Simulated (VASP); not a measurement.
# BaReS3 (Pm-3m) in VASP: single point with PBEsol

Aim: the single point of BaReS3 with PBEsol.

All numbers are computed with VASP 6.6.1; they aren't measurements. Logs are shortened: lines on timing, memory, paths and dates and some standing lists are left out, and cuts for length are marked.

## (1) The cell of the first run

It takes space group Pm-3m (No. 221, cubic). Conventional cell: a = 4.708 Å, b = 4.708 Å, c = 4.708 Å, α = 90.00°, β = 90.00°, γ = 90.00°. Within 4.4 Å of Ba (site symmetry m-3m) lie 12 S at 3.33 Å and 8 Re at 4.08 Å. Within 3.1 Å of Re (site symmetry m-3m) lie 6 S at 2.35 Å. Within 3.1 Å of S (site symmetry 4/mmm) lie 2 Re at 2.35 Å.

## (2) Single point, PBEsol

File INCAR:

```
PREC     = Accurate       # precision mode
ENCUT    = 560            # plane-wave cutoff, eV
EDIFF    = 1E-6           # SCF threshold, eV
ISMEAR   = -1             # smearing method
SIGMA    = 0.1            # smearing width, eV
LREAL    = False          # projectors in reciprocal space
LASPH    = True           # aspherical terms in the spheres
NELM     = 120            # most SCF steps
ALGO     = Normal         # electronic algorithm
ISIF     = 2              # what is computed and relaxed
LWAVE    = False          # write WAVECAR
LCHARG   = False          # write CHGCAR
GGA      = PS             # functional
NBANDS   = 30             # bands
GGA_COMPAT= False
```

File KPOINTS:

```
Automatic mesh
0
Gamma
  5 5 5
```

File POSCAR:

```
BaReS3
1.0
    4.7083901936      0.0000000000      0.0000000000
    0.0000000000      4.7083901936      0.0000000000
    0.0000000000      0.0000000000      4.7083901936
Ba Re S
1 1 3
Direct
    0.0000000000      0.0000000000      0.0000000000
    0.5000000000      0.5000000000      0.5000000000
    0.5000000000      0.5000000000      0.0000000000
    0.0000000000      0.5000000000      0.5000000000
    0.5000000000      0.0000000000      0.5000000000
```

Potentials or basis: VASP PAW PBE potentials, release 64 (Ba_sv, Re_sv_GW, S).

Started as:

```console
$ cat potpaw_PBE.64/Ba_sv/POTCAR potpaw_PBE.64/Re_sv_GW/POTCAR potpaw_PBE.64/S/POTCAR > POTCAR
$ mpirun -np 1 vasp_std > vasp.out
```

OUTCAR:

```text
PREC = Accurate
   ENCUT = 560
   EDIFF = 1E-6
   ISMEAR = -1
   LREAL = False
   LASPH = True
   NELM = 120
   ISIF = 2
   GGA = PS

 ion  position               nearest neighbor table
   1  0.000  0.000  0.000-   3 3.33   4 3.33   5 3.33   4 3.33   5 3.33   3 3.33   4 3.33   4 3.33
                             3 3.33   5 3.33   5 3.33   3 3.33
   2  0.500  0.500  0.500-   3 2.35   4 2.35   5 2.35   3 2.35   5 2.35   4 2.35
   3  0.500  0.500  0.000-   2 2.35   2 2.35   1 3.33   1 3.33   1 3.33   1 3.33
   4  0.000  0.500  0.500-   2 2.35   2 2.35   1 3.33   1 3.33   1 3.33   1 3.33
   5  0.500  0.000  0.500-   2 2.35   2 2.35   1 3.33   1 3.33   1 3.33   1 3.33

  LATTYP: Found a simple cubic cell.
 ALAT       =     4.7083901936

  Lattice vectors:

 A1 = (   4.7083901936,   0.0000000000,   0.0000000000)
 A2 = (   0.0000000000,   4.7083901936,   0.0000000000)
 A3 = (   0.0000000000,   0.0000000000,   4.7083901936)

Analysis of symmetry for initial positions (statically):
=====================================================================
 Subroutine PRICEL returns:
 Original cell was already a primitive cell.

 Routine SETGRP: Setting up the symmetry group for a
 simple cubic supercell.

 Subroutine GETGRP returns: Found 48 space group operations
 (whereof 48 operations were pure point group operations)
 out of a pool of 48 trial point group operations.

The static configuration has the point symmetry O_h .

Analysis of symmetry for dynamics (positions and initial velocities):
=====================================================================
 Subroutine PRICEL returns:
 Original cell was already a primitive cell.

 Routine SETGRP: Setting up the symmetry group for a
 simple cubic supercell.

 Subroutine GETGRP returns: Found 48 space group operations
 (whereof 48 operations were pure point group operations)
 out of a pool of 48 trial point group operations.

The dynamic configuration has the point symmetry O_h .

 Subroutine INISYM returns: Found 48 space group operations
 (whereof 48 operations are pure point group operations),
 and found     1 'primitive' translations

----------------------------------------------------------------------------------------

                                     Primitive cell

  volume of cell :     104.3800

  direct lattice vectors                    reciprocal lattice vectors
     4.708390194  0.000000000  0.000000000     0.212386816  0.000000000  0.000000000
     0.000000000  4.708390194  0.000000000     0.000000000  0.212386816  0.000000000
     0.000000000  0.000000000  4.708390194     0.000000000  0.000000000  0.212386816

  length of vectors
     4.708390194  4.708390194  4.708390194     0.212386816  0.212386816  0.212386816

  position of ions in fractional coordinates (direct lattice)
     0.000000000  0.000000000  0.000000000
     0.500000000  0.500000000  0.500000000
     0.500000000  0.500000000  0.000000000
     0.000000000  0.500000000  0.500000000
     0.500000000  0.000000000  0.500000000

  ion indices of the primitive-cell ions
   primitive index   ion index
                 1           1
                 2           2
                 3           3
                 4           4
                 5           5

----------------------------------------------------------------------------------------

 KPOINTS: Automatic mesh

Automatic generation of k-mesh.
 Grid dimensions read from file:
 generate k-points for:    5    5    5

 Generating k-lattice:

  Cartesian coordinates                     Fractional coordinates (reciprocal lattice)
     0.042477363  0.000000000  0.000000000     0.200000000  0.000000000  0.000000000
     0.000000000  0.042477363  0.000000000     0.000000000  0.200000000  0.000000000
     0.000000000  0.000000000  0.042477363     0.000000000  0.000000000  0.200000000

  Length of vectors
     0.042477363  0.042477363  0.042477363

  Shift w.r.t. Gamma in fractional coordinates (k-lattice)
     0.000000000  0.000000000  0.000000000

 Subroutine IBZKPT returns following result:
 ===========================================

 Found     10 irreducible k-points:

 Following reciprocal coordinates:
            Coordinates               Weight
  0.000000  0.000000  0.000000      1.000000
  0.200000  0.000000  0.000000      6.000000
  0.400000  0.000000  0.000000      6.000000
  0.200000  0.200000  0.000000     12.000000
  0.400000  0.200000  0.000000     24.000000
  0.400000  0.400000  0.000000     12.000000
  0.200000  0.200000  0.200000      8.000000
  0.400000  0.200000  0.200000     24.000000
  0.400000  0.400000  0.200000     24.000000
  0.400000  0.400000  0.400000      8.000000
   k-points           NKPTS =     10   k-points in BZ     NKDIM =     10   number of bands    NBANDS=     30
   number of dos      NEDOS =    301   number of ions     NIONS =      5
   total plane-waves  NPLWV =  46656
   dimension x,y,z NGX =    36 NGY =   36 NGZ =   36
   dimension x,y,z NGXF=    72 NGYF=   72 NGZF=   72
   ions per type =               1   1   3
   NGX,Y,Z   is equivalent  to a cutoff of  12.71, 12.71, 12.71 a.u.
   NGXF,Y,Z  is equivalent  to a cutoff of  25.42, 25.42, 25.42 a.u.
 SYSTEM =  unknown system
   PREC   = accura    normal or accurate (medium, high low for compatibility)
   ISTART =      0    job   : 0-new  1-cont  2-samecut
   ICHARG =      2    charge: 1-file 2-atom 10-const
   ISPIN  =      1    spin polarized calculation?
   LNONCOLLINEAR =      F non collinear calculations
   LSORBIT =      F    spin-orbit coupling
   LASPH  =      T    aspherical Exc in radial PAW
   ENCUT  =  560.0 eV  41.16 Ry    6.42 a.u.   9.08  9.08  9.08*2*pi/ulx,y,z
   NELM   =    120;   NELMIN=  2; NELMDL= -5     # of ELM steps
   EDIFF  = 0.1E-05   stopping-criterion for ELM
   LREAL  =      F    real-space projection
   EDIFFG = 0.1E-04   stopping-criterion for IOM
   NSW    =      0    number of steps for IOM
   IBRION =     -1    ionic relax: 0-MD 1-quasi-New 2-CG
   NFREE  =      0    steps in history (QN), initial steepest desc. (CG)
   ISIF   =      2    stress and relaxation
   ISYM   =      2    0-nonsym 1-usesym 2-fastsym
   POTIM  = 0.5000    time-step for ionic-motion
   TEBEG  =    0.0;   TEEND  =   0.0 temperature during run
   PSTRESS=    0.0 pullay stress
   NELECT =      43.0000    total number of electrons
   NUPDOWN=      -1.0000    fix difference up-down
   EMIN   =  10.00;   EMAX   =-10.00  energy-range for DOS
   EFERMI =   0.00;   METHOD = LEGACY
   ISMEAR =    -1;   SIGMA  =   0.10  broadening in eV -4-tet -1-fermi 0-gaus
   EFERMI_NEDOS =   21; number of points for ismear=-14 and -15
   IALGO  =     38    algorithm
   IMIX   =      4    mixing-type and parameters
     AMIX     =   0.40;   BMIX     =  1.00
     AMIX_MAG =   1.60;   BMIX_MAG =  1.00
  volume/ion in A,a.u.               =      20.88       140.88
  Fermi-wavevector in a.u.,A,eV,Ry     =   1.218125  2.301923 20.188714  1.483829
  Thomas-Fermi vector in A             =   2.353422
   LORBIT       =      0    0 simple, 1 ext, 2 COOP (PROOUT), +10 PAW based schemes
   GGA     = PS    functional components
   LHFCALC =     F    Hartree Fock is set to
   AEXX    =    0.0000 exact exchange contribution
   IVDW    =     0    specifies the selected vdW correction
   LEPSILON=     F    determine dielectric tensor
   LRPA    =     F    only Hartree local field effects (RPA)
 non-spin polarized calculation
  energy-cutoff  :      560.00
  volume of cell :      104.38
 maximum number of plane-waves:      3153
   NGX = 19   NGY = 19   NGZ = 19

 number of electron      43.0000008 magnetization

 Free energy of the ion-electron system (eV)
  ---------------------------------------------------
  ext. energy  EPLUGINS =         0.00000000
  ---------------------------------------------------
  free energy    TOTEN  =       -34.55567006 eV

  energy without entropy =      -34.39149836  energy(sigma->0) =      -34.47358421

 E-fermi :   6.3853     XC(G=0): -10.6335

 val. band max:        6.1193712277   @ k =   0.4000   0.0000   0.0000
 cond. band min:       6.4389403678   @ k =   0.4000   0.2000   0.2000
 fundamental gap:      0.3195691401
 Fermi energy:         6.3852922962

 k-point     1 :       0.0000    0.0000    0.0000
  band No.  band energies     occupation
      1     -74.7907      2.00000
      2     -36.6109      2.00000
      3     -36.6109      2.00000
      4     -36.6109      2.00000
      5     -21.2893      2.00000
      6      -8.3857      2.00000
[... 22 lines left out ...]
     29       9.9925      0.00000
     30       9.9925      0.00000

 k-point     2 :       0.2000    0.0000    0.0000
  band No.  band energies     occupation
      1     -74.7906      2.00000
      2     -36.6123      2.00000
      3     -36.6109      2.00000
      4     -36.6109      2.00000
      5     -21.2851      2.00000
      6      -8.3913      2.00000
[... 22 lines left out ...]
     29       9.8503      0.00000
     30      10.6304      0.00000

 k-point     3 :       0.4000    0.0000    0.0000
  band No.  band energies     occupation
      1     -74.7906      2.00000
      2     -36.6145      2.00000
      3     -36.6110      2.00000
      4     -36.6110      2.00000
      5     -21.2785      2.00000
      6      -8.4720      2.00000
[... 22 lines left out ...]
     29      11.6530      0.00000
     30      11.9908      0.00000

 k-point     4 :       0.2000    0.2000    0.0000
  band No.  band energies     occupation
      1     -74.7906      2.00000
      2     -36.6124      2.00000
      3     -36.6124      2.00000
      4     -36.6110      2.00000
      5     -21.2813      2.00000
      6      -8.3174      2.00000
[... 154 lines left out ...]
     29      11.6078      0.00000
     30      11.8221      0.00000

 k-point     9 :       0.4000    0.4000    0.2000
  band No.  band energies     occupation
      1     -74.7906      2.00000
      2     -36.6145      2.00000
      3     -36.6145      2.00000
      4     -36.6122      2.00000
      5     -21.2660      2.00000
      6      -7.6721      2.00000
[... 22 lines left out ...]
     29      11.6624      0.00000
     30      12.2749      0.00000

 k-point    10 :       0.4000    0.4000    0.4000
  band No.  band energies     occupation
      1     -74.7906      2.00000
      2     -36.6145      2.00000
      3     -36.6144      2.00000
      4     -36.6144      2.00000
      5     -21.2607      2.00000
      6      -7.2636      2.00000
[... 22 lines left out ...]
     29      11.3493      0.00000
     30      11.8830      0.00000

------------------------ aborting loop because EDIFF is reached ----------------------------------------

  FORCE on cell =-STRESS in cart. coord.  units (eV):
  Direction    XX          YY          ZZ          XY          YZ          ZX
  --------------------------------------------------------------------------------------
  -------------------------------------------------------------------------------------
  Total        0.3029005      0.3029005      0.3029005     -0.0000000     -0.0000000     -0.0000000
  in kB        4.6493611      4.6493611      4.6493611     -0.0000000     -0.0000000     -0.0000000
  external PRESSURE =       4.6493611 kB  Pullay stress =       0.0000000 kB

 VOLUME and BASIS-vectors are now :
 -----------------------------------------------------------------------------
  energy-cutoff  :      560.00
  volume of cell :      104.38
      direct lattice vectors                 reciprocal lattice vectors
     4.708390194  0.000000000  0.000000000     0.212386816  0.000000000  0.000000000
     0.000000000  4.708390194  0.000000000     0.000000000  0.212386816  0.000000000
     0.000000000  0.000000000  4.708390194     0.000000000  0.000000000  0.212386816

 POSITION                                       TOTAL-FORCE (eV/Angst)
 -----------------------------------------------------------------------------------
      0.00000      0.00000      0.00000         0.000000      0.000000      0.000000
      2.35420      2.35420      2.35420         0.000000      0.000000      0.000000
      2.35420      2.35420      0.00000         0.000000      0.000000      0.000000
      0.00000      2.35420      2.35420         0.000000      0.000000      0.000000
      2.35420      0.00000      2.35420         0.000000      0.000000      0.000000
 -----------------------------------------------------------------------------------
    total drift:                                0.000000      0.000000      0.000000

  FREE ENERGIE OF THE ION-ELECTRON SYSTEM (eV)
  ---------------------------------------------------
  free  energy   TOTEN  =       -34.5556700554 eV

  energy  without entropy=      -34.3914983645  energy(sigma->0) =      -34.47358421
```

Wall time 18 s (1 thread of AMD EPYC 9R45 (Zen 5), shared host); peak memory 0.2 GiB.

Results:

```
Free energy            : -34.5557 eV
Pressure               : 0.5 GPa
Band gap on the k mesh : zero (an odd number of electrons rules out a gap without spin polarisation)
```

Caveat: the PAW data sets were made with another functional, which shifts forces and pressure a little; spin-orbit coupling is left out, which moves the levels of the heavy elements; an odd number of electrons without spin polarisation forces a metal; a magnetic or distorted state may lie lower.

The gap in the log of VASP goes by the Fermi energy; the results here count the filled bands.